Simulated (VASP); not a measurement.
Be₂B (space group Fm-3m): the measured cell of entry 9009052 of the Crystallography Open Database is

```
Be2B
1.0
    0.00000     2.33500     2.33500
    2.33500     0.00000     2.33500
    2.33500     2.33500     0.00000
Be B
2 1
Direct
  0.25000   0.25000   0.25000
  0.75000   0.75000   0.75000
  0.00000   0.00000   0.00000
```

Level of theory: PBEsol GGA, VASP's PBE PAW potentials (set 64) (plane waves; VASP 6.6.1). Run with 520 eV cut-off, 13×13×13 Γ-centred mesh, tetrahedra with Blöchl corrections, potentials Be B.

The calculation is for a static lattice at zero pressure; the measurement, whose temperature isn't given here, holds thermal and zero-point expansion. The entry's conditions were not checked, so it may have been measured under pressure.

How far does the relaxed conventional cell lie from the measured one?

|  | measured | computed | difference |
|---|---|---|---|
| a (Å) | 4.670 | 4.556 | -2.5 % |
| V (Å³/atom) | 8.49 | 7.88 | -7.2 % |

The structure comes from a measured Be2B entry (Fm-3m) of the Crystallography Open Database, whose conditions weren't checked. It was relaxed first, which changed the volume by -7 %. Symmetry was kept, so distortions that lower it aren't found. The electron count is odd and the run is not spin-polarised, which forces a metal.
